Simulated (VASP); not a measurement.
Take Li₂Se (antifluorite), against free atoms with fixed spin and no zero-point term, in VASP with PAW potentials, and its cohesive energy.

Task: One run gives 3.37 eV/atom. Which level is it?
(A) r2SCAN
(B) PBE
(C) LDA
(D) RPBE

Result: A, r2SCAN.  The others give 3.22 (PBE), 3.03 (RPBE), 3.70 (LDA).

Only levels that ran to the end are used. Left out are those held back, those with too coarse a band path, GW runs whose mesh misses a band edge, hybrids' fits of cells that aren't cubic and levels without matching references; a question may draw on a part of the rest.
